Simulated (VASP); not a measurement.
All values below come from PBEsol GGA, VASP's PBE PAW potentials (set 64) (plane waves; VASP 6.6.1).

The input files of a VASP run:

File POSCAR:
```
MnAs
1
    4.1960387373     0.0000000000     0.0000000000
   -2.0980193686     3.6338758921    -0.0000000000
    0.0000000000    -0.0000000000     4.8470258615
Mn As
2 2
Direct
  0.3333330000   0.6666670000   0.9374787904
  0.6666670000   0.3333330000   0.4374787904
  0.3333330000   0.6666670000   0.4375212096
  0.6666670000   0.3333330000   0.9375212096
```

**INCAR**
```
EDIFFG=-0.02
LASPH=.TRUE.   ! aspherical one-centre terms
ENCUT=400
PREC=Accurate
LWAVE=.FALSE.
ISPIN=2   ! spin-polarised
ISMEAR=1   ! Methfessel-Paxton
GGA=PS   ! PBEsol
ALGO=Normal   ! blocked Davidson
ISIF=3   ! ions, shape and volume
IBRION=2   ! conjugate gradients
LMAXMIX=4   ! l cut-off of mixed one-centre charges
LORBIT=10
NELM=100
SIGMA=0.1   ! width (eV)
EDIFF=1E-6   ! SCF stop (eV)
MAGMOM=2*3.0 2*-0.1
LCHARG=.FALSE.
SYSTEM=MnAs
LREAL=.FALSE.   ! projection in real space or not
NSW=60
```

### KPOINTS
```
Automatic mesh
0
Gamma
8 8 6
0 0 0
```

POTCAR, in this order: Mn_pv As (PBE.64 set). Program: vasp_std.

Output

**OSZICAR**
```
       N       E                     dE             d eps       ncg     rms          rms(c)
DAV:   1     0.291025668089E+03    0.29103E+03   -0.17803E+04  4472   0.127E+03
DAV:   2    -0.141635713331E+02   -0.30519E+03   -0.29428E+03  4097   0.376E+02
DAV:   3    -0.317691693184E+02   -0.17606E+02   -0.17094E+02  4881   0.965E+01
DAV:   4    -0.321594575233E+02   -0.39029E+00   -0.38911E+00  4307   0.137E+01
DAV:   5    -0.321645122149E+02   -0.50547E-02   -0.50532E-02  4619   0.184E+00    0.181E+01
DAV:   6    -0.331853614538E+02   -0.10208E+01   -0.46119E+01  4389   0.679E+01    0.225E+01
DAV:   7    -0.290918067877E+02    0.40936E+01   -0.18566E+01  4248   0.479E+01    0.546E+00
DAV:   8    -0.291966017342E+02   -0.10479E+00   -0.11819E+00  4180   0.550E+00    0.304E+00
DAV:   9    -0.291698293855E+02    0.26772E-01   -0.16236E-01  4449   0.363E+00    0.956E-01
DAV:  10    -0.291726045223E+02   -0.27751E-02   -0.21567E-02  4230   0.855E-01    0.443E-01
DAV:  11    -0.291728880040E+02   -0.28348E-03   -0.15733E-03  4417   0.345E-01    0.172E-01
DAV:  12    -0.291729712245E+02   -0.83221E-04   -0.28964E-04  4474   0.141E-01    0.616E-02
DAV:  13    -0.291729738949E+02   -0.26704E-05   -0.43073E-05  4584   0.465E-02    0.156E-02
DAV:  14    -0.291729788805E+02   -0.49855E-05   -0.60157E-06  4159   0.156E-02    0.102E-02
DAV:  15    -0.291729793318E+02   -0.45136E-06   -0.18863E-06  2757   0.102E-02
   1 F= -.29172979E+02 E0= -.29172561E+02  d E =-.291730E+02  mag=     6.0760
```

### OUTCAR
```
------------------------ aborting loop because EDIFF is reached ----------------------------------------
  FORCE on cell =-STRESS in cart. coord.  units (eV):
  Direction    XX          YY          ZZ          XY          YZ          ZX
  --------------------------------------------------------------------------------------
  Total       -0.0474785     -0.0474785      0.0038468     -0.0000000      0.0000000      0.0000000
  in kB       -1.0292550     -1.0292548      0.0833932     -0.0000000      0.0000000      0.0000000
  external PRESSURE =      -0.6583722 kB  Pullay stress =       0.0000000 kB
  volume of cell :       73.91
      direct lattice vectors                 reciprocal lattice vectors
     4.196038737  0.000000000  0.000000000     0.238320011  0.137594132  0.000000000
    -2.098019369  3.633875892  0.000000000     0.000000000  0.275188264  0.000000000
     0.000000000  0.000000000  4.847025861     0.000000000  0.000000000  0.206312083
 POSITION                                       TOTAL-FORCE (eV/Angst)
 -----------------------------------------------------------------------------------
     -0.00000      2.42259      4.54398        -0.000000     -0.000000      0.001773
      2.09802      1.21129      2.12047        -0.000000      0.000000      0.001773
     -0.00000      2.42259      2.12068         0.000000     -0.000000     -0.001773
      2.09802      1.21129      4.54419        -0.000000     -0.000000     -0.001773
 -----------------------------------------------------------------------------------
    total drift:                               -0.001499      0.000865     -0.000033
  FREE ENERGIE OF THE ION-ELECTRON SYSTEM (eV)
  ---------------------------------------------------
  free  energy   TOTEN  =       -29.1729793318 eV

  energy  without entropy=      -29.1717242267  energy(sigma->0) =      -29.17256096

 total charge

# of ion       s       p       d       tot
------------------------------------------
    1        0.313   6.253   5.137  11.703
    2        0.313   6.253   5.137  11.703
    3        1.222   1.582   0.062   2.866
    4        1.222   1.582   0.062   2.866
--------------------------------------------------
tot          3.071  15.669  10.397  29.137

 magnetization (x)

# of ion       s       p       d       tot
------------------------------------------
    1        0.053   0.030   2.948   3.031
    2        0.053   0.030   2.948   3.031
    3       -0.002  -0.130   0.011  -0.120
    4       -0.002  -0.130   0.011  -0.120
--------------------------------------------------
tot          0.102  -0.200   5.919   5.821

 reached required accuracy - stopping structural energy minimisation
```
(Selected blocks of OUTCAR.)

The structure was generated: MnAs was put into the wurtzite type (P6_3mc), which need not be its known phase. It was relaxed first, which changed the volume by -30 %. The relaxed cell has space group P6_3/mmc. The start is the result of an earlier pass.
